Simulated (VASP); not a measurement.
# CsGe (Cmcm) in VASP: single point with r2SCAN

Aim: the single point of CsGe with r2SCAN.

All numbers are computed with VASP 6.6.1; they aren't measurements. Logs are shortened: lines on timing, memory, paths and dates and some standing lists are left out, and cuts for length are marked.

### Step 1. The cell of the first run

The structure is orthorhombic, space group Cmcm (No. 63). The conventional cell has a = 5.780 Å, b = 13.685 Å, c = 4.048 Å, α = 90.00°, β = 90.00°, γ = 90.00°. Cs (site symmetry m2m) has 7 Ge at 3.78 to 4.07 Å and 8 Cs at 4.05 to 4.59 Å within 5.0 Å. Ge (site symmetry m2m) has 2 Ge at 2.47 Å within 3.3 Å.

### Step 2. Single point, r2SCAN

File POSCAR:

```
CsGe
1.0
    5.7797873108      0.0000000000      0.0000000000
    2.8898936554     -6.8426242601      0.0000000000
    0.0000000000      0.0000000000     -4.0483964781
Cs Ge
2 2
Direct
    0.1504588564      0.6990822872      0.7500000000
    0.8495411436      0.3009177128      0.2500000000
    0.4481136685      0.1037726630      0.7500000000
    0.5518863315      0.8962273370      0.2500000000
```

File INCAR.step1:

```
SYSTEM = CsGe
PREC = Accurate ; ENCUT = 520
ISMEAR = 0 ; SIGMA = 0.0358
LREAL = .FALSE. ; LASPH = .TRUE.
NELM = 60 ; NBANDS = 31
GGA = PE ; ALGO = Normal
EDIFF = 1E-4 ; LWAVE = .TRUE.
LCHARG = .FALSE.
```

File INCAR.step2:

```
SYSTEM = CsGe
PREC = Accurate ; ENCUT = 520
EDIFF = 1E-6 ; ISMEAR = 0
SIGMA = 0.0358 ; LREAL = .FALSE.
LASPH = .TRUE. ; NELM = 60
ALGO = Normal ; ISIF = 2
LWAVE = .FALSE. ; LCHARG = .TRUE.
METAGGA = R2SCAN ; LMIXTAU = .TRUE.
LELF = .TRUE. ; LVHAR = .TRUE.
NBANDS = 31 ; ISTART = 1
```

File KPOINTS:

```
regular mesh
0
G
  6 6 7
  0 0 0
```

Potentials or basis: VASP PAW PBE potentials, release 64 (Cs_sv, Ge_d).

Launch:

```
> cat potpaw_PBE.64/Cs_sv/POTCAR potpaw_PBE.64/Ge_d/POTCAR > POTCAR
> cp INCAR.step1 INCAR
> mpirun -np 1 vasp_std > vasp.out
> cp INCAR.step2 INCAR
> mpirun -np 1 vasp_std > vasp.out
```

OUTCAR:

```text
SYSTEM = CsGe
   PREC = Accurate
   ENCUT = 520
   EDIFF = 1E-6
   ISMEAR = 0
   LREAL = .FALSE.
   LASPH = .TRUE.
   NELM = 60
   ISIF = 2
   METAGGA = R2SCAN
   ISTART = 1

 ion  position               nearest neighbor table
   1  0.150  0.699  0.750-
   2  0.850  0.301  0.250-
   3  0.448  0.104  0.750-   4 2.47   4 2.47
   4  0.552  0.896  0.250-   3 2.47   3 2.47

  LATTYP: Found a base centered orthorhombic cell.
 ALAT       =     5.7797873108
 B/A-ratio  =     2.3677771835
 C/A-ratio  =     0.7004403900

  Lattice vectors:

 A1 = (   2.8898936554,   6.8426242601,   0.0000000000)
 A2 = (   2.8898936554,  -6.8426242601,   0.0000000000)
 A3 = (   0.0000000000,   0.0000000000,  -4.0483964781)

Analysis of symmetry for initial positions (statically):
=====================================================================
 Subroutine PRICEL returns:
 Original cell was already a primitive cell.

 Routine SETGRP: Setting up the symmetry group for a
 base centered orthorhombic supercell.

 Subroutine GETGRP returns: Found  8 space group operations
 (whereof  4 operations were pure point group operations)
 out of a pool of  8 trial point group operations.

The static configuration has the point symmetry C_2h.
 The point group associated with its full space group is D_2h.

Analysis of symmetry for dynamics (positions and initial velocities):
=====================================================================
 Subroutine PRICEL returns:
 Original cell was already a primitive cell.

 Routine SETGRP: Setting up the symmetry group for a
 base centered orthorhombic supercell.

 Subroutine GETGRP returns: Found  8 space group operations
 (whereof  4 operations were pure point group operations)
 out of a pool of  8 trial point group operations.

The dynamic configuration has the point symmetry C_2h.
 The point group associated with its full space group is D_2h.

 Subroutine INISYM returns: Found  8 space group operations
 (whereof  4 operations are pure point group operations),
 and found     1 'primitive' translations

----------------------------------------------------------------------------------------

                                     Primitive cell

  volume of cell :     160.1097

  direct lattice vectors                    reciprocal lattice vectors
     5.779787311  0.000000000  0.000000000     0.173016747  0.073071380  0.000000000
     2.889893655 -6.842624260  0.000000000     0.000000000 -0.146142761  0.000000000
     0.000000000  0.000000000 -4.048396478     0.000000000  0.000000000 -0.247011380

  length of vectors
     5.779787311  7.427852456  4.048396478     0.187814327  0.146142761  0.247011380

  position of ions in fractional coordinates (direct lattice)
     0.150458856  0.699082287  0.750000000
     0.849541144  0.300917713  0.250000000
     0.448113668  0.103772663  0.750000000
     0.551886332  0.896227337  0.250000000

  ion indices of the primitive-cell ions
   primitive index   ion index
                 1           1
                 2           2
                 3           3
                 4           4

----------------------------------------------------------------------------------------

 KPOINTS: regular mesh

Automatic generation of k-mesh.
 Grid dimensions read from file:
 generate k-points for:    6    6    7

 Generating k-lattice:

  Cartesian coordinates                     Fractional coordinates (reciprocal lattice)
     0.028836125  0.012178563  0.000000000     0.166666667  0.000000000  0.000000000
     0.000000000 -0.024357127  0.000000000     0.000000000  0.166666667  0.000000000
     0.000000000  0.000000000 -0.035287340     0.000000000  0.000000000  0.142857143

  Length of vectors
     0.031302388  0.024357127  0.035287340

  Shift w.r.t. Gamma in fractional coordinates (k-lattice)
     0.000000000  0.000000000  0.000000000

 Subroutine IBZKPT returns following result:
 ===========================================

 Found     52 irreducible k-points:

 Following reciprocal coordinates:
            Coordinates               Weight
  0.000000  0.000000  0.000000      1.000000
  0.166667  0.000000  0.000000      4.000000
  0.333333 -0.000000  0.000000      4.000000
  0.500000  0.000000  0.000000      2.000000
  0.000000  0.166667  0.000000      2.000000
  0.333333  0.166667  0.000000      2.000000
[... 16 lines left out ...]
  0.000000  0.333333  0.142857      4.000000
 -0.333333  0.333333  0.142857      4.000000
 [... further k-points ...]
   k-points           NKPTS =     52   k-points in BZ     NKDIM =     52   number of bands    NBANDS=     31
   number of dos      NEDOS =    301   number of ions     NIONS =      4
   total plane-waves  NPLWV =  80640
   dimension x,y,z NGX =    48 NGY =   56 NGZ =   30
   dimension x,y,z NGXF=    96 NGYF=  112 NGZF=   60
   ions per type =               2   2
   NGX,Y,Z   is equivalent  to a cutoff of  13.81, 12.53, 12.32 a.u.
   NGXF,Y,Z  is equivalent  to a cutoff of  27.61, 25.07, 24.64 a.u.
 SYSTEM =  CsGe
   PREC   = accura    normal or accurate (medium, high low for compatibility)
   ISTART =      1    job   : 0-new  1-cont  2-samecut
   ICHARG =      0    charge: 1-file 2-atom 10-const
   ISPIN  =      1    spin polarized calculation?
   LNONCOLLINEAR =      F non collinear calculations
   LSORBIT =      F    spin-orbit coupling
   LASPH  =      T    aspherical Exc in radial PAW
   ENCUT  =  520.0 eV  38.22 Ry    6.18 a.u.  10.75 13.81  7.53*2*pi/ulx,y,z
   NELM   =     60;   NELMIN=  2; NELMDL=  0     # of ELM steps
   EDIFF  = 0.1E-05   stopping-criterion for ELM
   LREAL  =      F    real-space projection
   EDIFFG = 0.1E-04   stopping-criterion for IOM
   NSW    =      0    number of steps for IOM
   IBRION =     -1    ionic relax: 0-MD 1-quasi-New 2-CG
   NFREE  =      0    steps in history (QN), initial steepest desc. (CG)
   ISIF   =      2    stress and relaxation
   ISYM   =      2    0-nonsym 1-usesym 2-fastsym
   POTIM  = 0.5000    time-step for ionic-motion
   TEBEG  =    0.0;   TEEND  =   0.0 temperature during run
   PSTRESS=    0.0 pullay stress
   NELECT =      46.0000    total number of electrons
   NUPDOWN=      -1.0000    fix difference up-down
   EMIN   =  10.00;   EMAX   =-10.00  energy-range for DOS
   EFERMI =   0.00;   METHOD = LEGACY
   ISMEAR =     0;   SIGMA  =   0.04  broadening in eV -4-tet -1-fermi 0-gaus
   EFERMI_NEDOS =   21; number of points for ismear=-14 and -15
   IALGO  =     38    algorithm
   IMIX   =      4    mixing-type and parameters
     AMIX     =   0.40;   BMIX     =  1.00
     AMIX_MAG =   1.60;   BMIX_MAG =  1.00
  volume/ion in A,a.u.               =      40.03       270.12
  Fermi-wavevector in a.u.,A,eV,Ry     =   1.080243  2.041364 15.876986  1.166926
  Thomas-Fermi vector in A             =   2.216229
   LORBIT       =      0    0 simple, 1 ext, 2 COOP (PROOUT), +10 PAW based schemes
   METAGGA = R2SCAN    functional components
   LHFCALC =     F    Hartree Fock is set to
   AEXX    =    0.0000 exact exchange contribution
   IVDW    =     0    specifies the selected vdW correction
   LEPSILON=     F    determine dielectric tensor
   LRPA    =     F    only Hartree local field effects (RPA)
 non-spin polarized calculation
 Gauss-broadening in eV      SIGMA  =   0.04
  energy-cutoff  :      520.00
  volume of cell :      160.11
 maximum number of plane-waves:      4349
 NGX is ok and might be reduce to    48
   NGX = 21   NGY = 27   NGZ = 15

 number of electron      45.9999981 magnetization

 Free energy of the ion-electron system (eV)
  ---------------------------------------------------
  ext. energy  EPLUGINS =         0.00000000
  ---------------------------------------------------
  free energy    TOTEN  =       -78.41767516 eV

  energy without entropy =      -78.41488020  energy(sigma->0) =      -78.41627768

 E-fermi :   2.6264     XC(G=0):  -8.6391

 val. band max:        2.6151286657   @ k =   0.3333  -0.0000   0.1429
 cond. band min:       2.6287929797   @ k =  -0.3333   0.3333   0.0000
 fundamental gap:      0.0136643140
 Fermi energy:         2.6264406530

 k-point     1 :       0.0000    0.0000    0.0000
  band No.  band energies     occupation
      1     -21.9307      2.00000
      2     -21.9177      2.00000
      3     -21.8750      2.00000
      4     -21.8378      2.00000
      5     -21.8336      2.00000
      6     -21.7897      2.00000
[... 23 lines left out ...]
     30       7.1949      0.00000
     31       7.4230      0.00000

 k-point     2 :       0.1667    0.0000    0.0000
  band No.  band energies     occupation
      1     -21.9307      2.00000
      2     -21.9177      2.00000
      3     -21.8750      2.00000
      4     -21.8377      2.00000
      5     -21.8336      2.00000
      6     -21.7899      2.00000
[... 23 lines left out ...]
     30       7.1550      0.00000
     31       7.2906      0.00000

 k-point     3 :       0.3333   -0.0000    0.0000
  band No.  band energies     occupation
      1     -21.9307      2.00000
      2     -21.9175      2.00000
      3     -21.8751      2.00000
      4     -21.8375      2.00000
      5     -21.8336      2.00000
      6     -21.7905      2.00000
[... 23 lines left out ...]
     30       6.8986      0.00000
     31       6.9016      0.00000

 k-point     4 :       0.5000    0.0000    0.0000
  band No.  band energies     occupation
      1     -21.9307      2.00000
      2     -21.9174      2.00000
      3     -21.8751      2.00000
      4     -21.8374      2.00000
      5     -21.8337      2.00000
      6     -21.7908      2.00000
[... 23 lines left out ...]
     30       6.4763      0.00000
     31       6.7701      0.00000

 k-point     5 :       0.0000    0.1667    0.0000
  band No.  band energies     occupation
      1     -21.9307      2.00000
      2     -21.9178      2.00000
      3     -21.8750      2.00000
      4     -21.8377      2.00000
      5     -21.8336      2.00000
      6     -21.7897      2.00000
[... 23 lines left out ...]
     30       7.3176      0.00000
     31       7.7189      0.00000
[... 542 lines left out ...]
     30       6.8809      0.00000
     31       7.0729      0.00000

 k-point    22 :      -0.1667    0.1667    0.1429
  band No.  band energies     occupation
      1     -21.9353      2.00000
      2     -21.9178      2.00000
      3     -21.8750      2.00000
      4     -21.8375      2.00000
      5     -21.8275      2.00000
      6     -21.7869      2.00000
[... 23 lines left out ...]
     30       6.7336      0.00000
     31       7.3712      0.00000

 k-point    23 :       0.0000    0.3333    0.1429
  band No.  band energies     occupation
      1     -21.9353      2.00000
      2     -21.9179      2.00000
      3     -21.8749      2.00000
      4     -21.8375      2.00000
      5     -21.8275      2.00000
      6     -21.7867      2.00000
[... 23 lines left out ...]
     30       6.5487      0.00000
     31       7.5099      0.00000

 k-point    24 :      -0.3333    0.3333    0.1429
  band No.  band energies     occupation
      1     -21.9352      2.00000
      2     -21.9177      2.00000
      3     -21.8752      2.00000
      4     -21.8375      2.00000
      5     -21.8273      2.00000
      6     -21.7872      2.00000
[... 23 lines left out ...]
     30       6.8783      0.00000
     31       6.9135      0.00000

 [... further k-points ...]
[... 5 lines left out ...]
  --------------------------------------------------------------------------------------
  -------------------------------------------------------------------------------------
  Total       -0.0019620     -0.0022357      0.0333085      0.0000000      0.0000000      0.0000000
  in kB       -0.0196329     -0.0223718      0.3333102      0.0000000      0.0000000      0.0000000
  external PRESSURE =       0.0971019 kB  Pullay stress =       0.0000000 kB

 VOLUME and BASIS-vectors are now :
 -----------------------------------------------------------------------------
  energy-cutoff  :      520.00
  volume of cell :      160.11
      direct lattice vectors                 reciprocal lattice vectors
     5.779787311  0.000000000  0.000000000     0.173016747  0.073071380  0.000000000
     2.889893655 -6.842624260  0.000000000     0.000000000 -0.146142761  0.000000000
     0.000000000  0.000000000 -4.048396478     0.000000000  0.000000000 -0.247011380

 POSITION                                       TOTAL-FORCE (eV/Angst)
 -----------------------------------------------------------------------------------
      2.88989     -4.78356     -3.03630         0.000000     -0.011663      0.000000
      5.77979     -2.05907     -1.01210        -0.000000      0.011663     -0.000000
      2.88989     -0.71008     -3.03630        -0.000000     -0.018293      0.000000
      5.77979     -6.13255     -1.01210         0.000000      0.018293      0.000000
 -----------------------------------------------------------------------------------
    total drift:                               -0.000000      0.000000     -0.000000

  FREE ENERGIE OF THE ION-ELECTRON SYSTEM (eV)
  ---------------------------------------------------
  free  energy   TOTEN  =       -78.4176751564 eV

  energy  without entropy=      -78.4148801990  energy(sigma->0) =      -78.41627768
```

Run time: 12 min. Hardware: 1 thread of Intel Xeon Platinum 8259CL at 2.50GHz (Skylake/Cascade Lake), shared host; peak memory 0.44 GiB.

Results:

```yaml
Free_energy: -78.4177 eV
Pressure: 0.0 GPa
Largest_force: 0.018 eV/Å
Band_gap_on_the_k_mesh: zero (bands 23 and 24 overlap by 0.33 eV)
```

Forces in eV/Å, atoms in the order of the input:
```
Cs   0.000 -0.012  0.000
Cs   0.000  0.012  0.000
Ge   0.000 -0.018  0.000
Ge   0.000  0.018  0.000
```

Levels at points of the mesh, in eV from the Fermi level:
| k point | band 21 | band 22 | band 23 | band 24 | band 25 | band 26 |
| --- | --- | --- | --- | --- | --- | --- |
| (0.00, 0.00, 0.00) | -1.73 | -0.92 | -0.56 | 1.25 | 2.23 | 2.50 |
| (0.50, 0.00, 0.00) | -2.18 | -1.01 | 0.09 | 0.68 | 1.93 | 2.29 |
| (0.00, 0.50, 0.00) | -1.71 | -0.95 | -0.30 | 1.20 | 1.50 | 2.28 |

Caveat: the PAW data sets were made with another functional, which shifts forces and pressure a little; spin-orbit coupling is left out, which moves the levels of the heavy elements.
